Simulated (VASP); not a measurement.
Calculation: r2SCAN meta-GGA, VASP's PBE PAW potentials (set 64) (plane waves; VASP).

VASP ran on this input.

INCAR:
```
SYSTEM = TlIO3
PREC = Accurate
ENCUT = 520
EDIFF = 1E-6
NELM = 100
ALGO = Normal
LREAL = .FALSE.
LASPH = .TRUE.
ISMEAR = 0
SIGMA = 0.05
METAGGA = R2SCAN
LMIXTAU = .TRUE.
LMAXMIX = 4
LWAVE = .FALSE.
LCHARG = .FALSE.
IBRION = 2
ISIF = 3
NSW = 60
EDIFFG = -0.02
```

**KPOINTS**
```
Automatic mesh
0
Gamma
5 5 5
0 0 0
```

POSCAR:
```
TlIO3
1.0
  3.1135166416   1.7975893392   2.6143486197
 -3.1135166416   1.7975893392   2.6143486197
  0.0000000000  -3.5951796510   2.6143486091
Tl I O
1 1 3
Cart
  0.0000000000  -0.0000000091   0.0735521436
 -0.0000000000  -0.0000004850   3.9106676406
  1.3996341894   0.8080785794   4.7834110698
 -1.3996341894   0.8080785794   4.7834110698
 -0.0000000000  -1.6161589383   4.7834110650
```

POTCAR, in this order: Tl_d I O (PBE.64 set). Program: vasp_std.

The run wrote:

OSZICAR:
```
...
DAV:   1    -0.986170759944E+02   -0.19947E-01   -0.41335E+00   874   0.144E+01    0.230E+00
DAV:   2    -0.986289200487E+02   -0.11844E-01   -0.17051E-01  1140   0.259E+00    0.756E-01
DAV:   3    -0.986275133056E+02    0.14067E-02   -0.60476E-03  1105   0.749E-01    0.347E-01
DAV:   4    -0.986275682425E+02   -0.54937E-04   -0.45359E-03  1021   0.520E-01    0.160E-01
DAV:   5    -0.986288774116E+02   -0.13092E-02   -0.76197E-04  1056   0.262E-01    0.127E-01
DAV:   6    -0.986283780286E+02    0.49938E-03   -0.34603E-04   993   0.178E-01    0.866E-02
DAV:   7    -0.986288149358E+02   -0.43691E-03   -0.28754E-04   930   0.166E-01    0.373E-02
DAV:   8    -0.986288856719E+02   -0.70736E-04   -0.43494E-05  1056   0.594E-02    0.152E-02
DAV:   9    -0.986288869152E+02   -0.12433E-05   -0.20732E-06   748   0.139E-02    0.686E-03
DAV:  10    -0.986288872073E+02   -0.29210E-06   -0.87772E-07   696   0.774E-03
   3 F= -.98628887E+02 E0= -.98628887E+02  d E =-.122666E-01
       N       E                     dE             d eps       ncg     rms          rms(c)
DAV:   1    -0.987814477773E+02   -0.15256E+00   -0.50252E+00   874   0.178E+01    0.258E+00
DAV:   2    -0.986555094499E+02    0.12594E+00   -0.43722E-01   874   0.488E+00    0.748E-01
DAV:   3    -0.986410765199E+02    0.14433E-01   -0.47111E-02  1042   0.173E+00    0.446E-01
DAV:   4    -0.986378339886E+02    0.32425E-02   -0.13912E-02   902   0.102E+00    0.367E-01
DAV:   5    -0.986432980915E+02   -0.54641E-02   -0.26252E-03  1105   0.539E-01    0.453E-01
DAV:   6    -0.986430666638E+02    0.23143E-03   -0.10804E-04   965   0.102E-01    0.424E-01
DAV:   7    -0.986423855541E+02    0.68111E-03   -0.45630E-04   923   0.176E-01    0.121E-01
DAV:   8    -0.986432527987E+02   -0.86724E-03   -0.62100E-04   909   0.255E-01    0.714E-02
DAV:   9    -0.986433299460E+02   -0.77147E-04   -0.62885E-05  1112   0.712E-02    0.643E-02
DAV:  10    -0.986433329683E+02   -0.30223E-05   -0.13243E-06   719   0.895E-03    0.496E-02
DAV:  11    -0.986433354718E+02   -0.25035E-05   -0.12849E-05  1035   0.245E-02    0.198E-02
DAV:  12    -0.986433357898E+02   -0.31793E-06   -0.20440E-06   680   0.112E-02
   4 F= -.98643336E+02 E0= -.98643336E+02  d E =-.144486E-01
       N       E                     dE             d eps       ncg     rms          rms(c)
DAV:   1    -0.988558574932E+02   -0.21252E+00   -0.76502E+00   874   0.219E+01    0.319E+00
DAV:   2    -0.986650623790E+02    0.19080E+00   -0.66178E-01   874   0.598E+00    0.913E-01
DAV:   3    -0.986413116975E+02    0.23751E-01   -0.71770E-02  1035   0.215E+00    0.547E-01
DAV:   4    -0.986374414334E+02    0.38703E-02   -0.21836E-02   902   0.131E+00    0.445E-01
DAV:   5    -0.986466713919E+02   -0.92300E-02   -0.44205E-03  1070   0.711E-01    0.542E-01
DAV:   6    -0.986453654912E+02    0.13059E-02   -0.42066E-04   979   0.220E-01    0.478E-01
DAV:   7    -0.986451736749E+02    0.19182E-03   -0.13282E-03   937   0.343E-01    0.124E-01
DAV:   8    -0.986465494303E+02   -0.13758E-02   -0.10147E-03   902   0.336E-01    0.499E-02
DAV:   9    -0.986467327422E+02   -0.18331E-03   -0.12371E-04  1084   0.103E-01    0.504E-02
DAV:  10    -0.986467335862E+02   -0.84408E-06   -0.16676E-06   727   0.112E-02
   5 F= -.98646734E+02 E0= -.98646734E+02  d E =-.178464E-01
       N       E                     dE             d eps       ncg     rms          rms(c)
DAV:   1    -0.986659446362E+02   -0.19212E-01   -0.65887E-01   874   0.644E+00    0.931E-01
DAV:   2    -0.986490250943E+02    0.16920E-01   -0.58779E-02   874   0.178E+00    0.255E-01
DAV:   3    -0.986470469594E+02    0.19781E-02   -0.62114E-03  1028   0.628E-01    0.149E-01
DAV:   4    -0.986467908539E+02    0.25611E-03   -0.18073E-03   930   0.351E-01    0.126E-01
DAV:   5    -0.986473065169E+02   -0.51566E-03   -0.26623E-04  1112   0.159E-01    0.152E-01
DAV:   6    -0.986472882938E+02    0.18223E-04   -0.10696E-05  1000   0.312E-02    0.143E-01
DAV:   7    -0.986472055119E+02    0.82782E-04   -0.55075E-05   937   0.623E-02    0.456E-02
DAV:   8    -0.986473064874E+02   -0.10098E-03   -0.69421E-05   930   0.869E-02    0.264E-02
DAV:   9    -0.986473176714E+02   -0.11184E-04   -0.73256E-06  1105   0.242E-02    0.235E-02
DAV:  10    -0.986473178770E+02   -0.20559E-06   -0.18251E-07   654   0.343E-03
   6 F= -.98647318E+02 E0= -.98647318E+02  d E =-.184307E-01
       N       E                     dE             d eps       ncg     rms          rms(c)
DAV:   1    -0.986475102600E+02   -0.19259E-03   -0.69423E-03   874   0.661E-01    0.954E-02
DAV:   2    -0.986473363941E+02    0.17387E-03   -0.60188E-04   874   0.180E-01    0.261E-02
DAV:   3    -0.986473165624E+02    0.19832E-04   -0.64828E-05  1035   0.638E-02    0.157E-02
DAV:   4    -0.986473131717E+02    0.33907E-05   -0.19076E-05   902   0.358E-02    0.132E-02
DAV:   5    -0.986473180882E+02   -0.49165E-05   -0.27581E-06   991   0.165E-02    0.157E-02
DAV:   6    -0.986473176032E+02    0.48503E-06   -0.19662E-07   507   0.429E-03
   7 F= -.98647318E+02 E0= -.98647318E+02  d E =-.184304E-01
       N       E                     dE             d eps       ncg     rms          rms(c)
DAV:   1    -0.986470199461E+02    0.29814E-03   -0.80313E-02   874   0.206E+00    0.270E-01
DAV:   2    -0.986471975046E+02   -0.17756E-03   -0.30496E-03  1141   0.365E-01    0.172E-01
DAV:   3    -0.986471320469E+02    0.65458E-04   -0.16336E-04  1056   0.124E-01    0.704E-02
DAV:   4    -0.986471045587E+02    0.27488E-04   -0.12414E-04  1035   0.100E-01    0.176E-02
DAV:   5    -0.986471153256E+02   -0.10767E-04   -0.90506E-05   916   0.980E-02    0.135E-02
DAV:   6    -0.986471733835E+02   -0.58058E-04   -0.15521E-05   972   0.383E-02    0.821E-03
DAV:   7    -0.986471703193E+02    0.30641E-05   -0.70938E-07   780   0.676E-03    0.381E-03
DAV:   8    -0.986471744797E+02   -0.41604E-05   -0.23836E-06   768   0.160E-02    0.118E-03
DAV:   9    -0.986471749116E+02   -0.43187E-06   -0.21179E-07   535   0.476E-03
   8 F= -.98647175E+02 E0= -.98647175E+02  d E =0.142692E-03
       N       E                     dE             d eps       ncg     rms          rms(c)
DAV:   1    -0.986474448888E+02   -0.27041E-03   -0.26328E-02   874   0.118E+00    0.157E-01
DAV:   2    -0.986475106673E+02   -0.65779E-04   -0.99874E-04  1141   0.210E-01    0.982E-02
DAV:   3    -0.986474923759E+02    0.18291E-04   -0.53276E-05  1056   0.713E-02    0.396E-02
DAV:   4    -0.986474873776E+02    0.49984E-05   -0.38033E-05  1042   0.562E-02    0.977E-03
DAV:   5    -0.986474851684E+02    0.22091E-05   -0.29538E-05   930   0.575E-02    0.795E-03
DAV:   6    -0.986475089000E+02   -0.23732E-04   -0.60178E-06   924   0.244E-02    0.485E-03
DAV:   7    -0.986475075248E+02    0.13752E-05   -0.27674E-07   668   0.432E-03    0.207E-03
DAV:   8    -0.986475091183E+02   -0.15936E-05   -0.78843E-07   626   0.959E-03    0.677E-04
DAV:   9    -0.986475093063E+02   -0.18797E-06   -0.81793E-08   500   0.274E-03
   9 F= -.98647509E+02 E0= -.98647509E+02  d E =-.191703E-03
       N       E                     dE             d eps       ncg     rms          rms(c)
DAV:   1    -0.986481610027E+02   -0.65188E-03   -0.85878E-02   874   0.230E+00    0.333E-01
DAV:   2    -0.986477038735E+02    0.45713E-03   -0.26861E-03  1140   0.396E-01    0.831E-02
DAV:   3    -0.986476608792E+02    0.42994E-04   -0.24642E-04   916   0.132E-01    0.435E-02
DAV:   4    -0.986476218403E+02    0.39039E-04   -0.95974E-05  1035   0.876E-02    0.239E-02
DAV:   5    -0.986476575100E+02   -0.35670E-04   -0.36844E-05   923   0.599E-02    0.216E-02
DAV:   6    -0.986476636141E+02   -0.61041E-05   -0.33538E-06  1126   0.143E-02    0.166E-02
DAV:   7    -0.986476579787E+02    0.56354E-05   -0.12623E-06   620   0.112E-02    0.692E-03
DAV:   8    -0.986476655830E+02   -0.76043E-05   -0.25024E-06   750   0.168E-02    0.165E-03
DAV:   9    -0.986476655313E+02    0.51695E-07   -0.20530E-07   479   0.421E-03
  10 F= -.98647666E+02 E0= -.98647666E+02  d E =-.156225E-03
```

File OUTCAR:
```
------------------------ aborting loop because EDIFF is reached ----------------------------------------
  FORCE on cell =-STRESS in cart. coord.  units (eV):
  Direction    XX          YY          ZZ          XY          YZ          ZX
  --------------------------------------------------------------------------------------
  Total        0.0462319      0.0462319     -0.0059963      0.0000000      0.0000000     -0.0000000
  in kB        0.8108423      0.8108423     -0.1051665      0.0000000      0.0000000     -0.0000000
  external PRESSURE =       0.5055061 kB  Pullay stress =       0.0000000 kB
  volume of cell :       91.35
      direct lattice vectors                 reciprocal lattice vectors
     3.146966323  1.816901512  2.662813131     0.158883175  0.091731244  0.125180907
    -3.146966323  1.816901512  2.662813131    -0.158883175  0.091731244  0.125180907
    -0.000000000 -3.633804025  2.662813133     0.000000000 -0.183462488  0.125180873
 POSITION                                       TOTAL-FORCE (eV/Angst)
 -----------------------------------------------------------------------------------
     -0.00000     -0.00000      0.06686        -0.000000     -0.000000      0.010176
     -0.00000     -0.00000      4.01111         0.000000      0.000000     -0.004091
      1.39082      0.80299      4.86546         0.003492      0.002016     -0.002028
     -1.39082      0.80299      4.86546        -0.003492      0.002016     -0.002028
     -0.00000     -1.60598      4.86546        -0.000000     -0.004032     -0.002028
 -----------------------------------------------------------------------------------
    total drift:                                0.000000      0.000015     -0.000578
  FREE ENERGIE OF THE ION-ELECTRON SYSTEM (eV)
  ---------------------------------------------------
  free  energy   TOTEN  =       -98.6476655313 eV

  energy  without entropy=      -98.6476655313  energy(sigma->0) =      -98.64766553

 reached required accuracy - stopping structural energy minimisation
```
(Selected blocks of OUTCAR.)

### CONTCAR
```
TlIO3
   1.00000000000000
     3.1469663230265348    1.8169015120905405    2.6628131312925301
    -3.1469663230265348    1.8169015120905405    2.6628131312925301
    -0.0000000000000000   -3.6338040250898427    2.6628131327735685
  Tl              I               O
     1     1     3
Direct
     0.0083690237484979    0.0083690237484979    0.0083690237489737
     0.5021140965360203    0.5021140965360203    0.5021140965343410
     0.9036999321309475    0.4617434737920441    0.4617434737924914
     0.4617434737920441    0.9036999321309475    0.4617434737924914
     0.4617434737924859    0.4617434737924859    0.9036999321316982
```

OUTCAR:
```
 val. band max:        2.7074705241   @ k =  -0.4000   0.4000   0.4000

 cond. band min:       6.2904721129   @ k =   0.4000   0.4000   0.4000


 Fermi energy:         3.0123143443

 k-point     1 :       0.0000    0.0000    0.0000
  band No.  band energies     occupation
      1     -18.3549      2.00000
      2     -15.4179      2.00000
      3     -15.4179      2.00000
      4      -6.8126      2.00000
      5      -6.5498      2.00000
      6      -6.5498      2.00000
      7      -6.5061      2.00000
      8      -6.5061      2.00000
      9      -6.5048      2.00000
     10      -3.4663      2.00000
     11      -3.4323      2.00000
     12      -3.4323      2.00000
     13      -0.0538      2.00000
     14       1.0335      2.00000
     15       1.0335      2.00000
     16       1.2386      2.00000
     17       1.2386      2.00000
     18       1.3321      2.00000
     19       1.5950      2.00000
     20       9.7893      0.00000
     21      10.0303      0.00000
     22      10.0303      0.00000
     23      10.4330      0.00000

 k-point     2 :       0.2000    0.0000    0.0000
  band No.  band energies     occupation
      1     -18.2967      2.00000
      2     -15.5034      2.00000
      3     -15.4158      2.00000
      4      -7.1849      2.00000
      5      -6.5548      2.00000
      6      -6.5275      2.00000
      7      -6.5100      2.00000
      8      -6.5097      2.00000
      9      -6.5050      2.00000
     10      -3.5848      2.00000
     11      -3.3882      2.00000
     12      -2.5511      2.00000
     13      -0.3611      2.00000
     14       0.8519      2.00000
     15       1.0320      2.00000
     16       1.3199      2.00000
     17       1.3236      2.00000
     18       1.6091      2.00000
     19       1.7770      2.00000
     20       8.8382      0.00000
     21       9.3363      0.00000
     22       9.8733      0.00000
     23       9.9599      0.00000

 k-point     3 :       0.4000    0.0000    0.0000
...
```

Energy and stress use the plane-wave basis of the starting cell. Unless said otherwise, spin-orbit coupling is left out, though it shifts the bands of the heavy elements here.

The structure comes from a computed database's TlIO3 entry (R3m); how it stands against other phases isn't given here. This run relaxes it. Symmetry was kept, so distortions that lower it aren't found. The band edges are the extremes on the 5×5×5 mesh, which has no points on the zone boundary at 0.5, so the true gap at this level can be smaller.
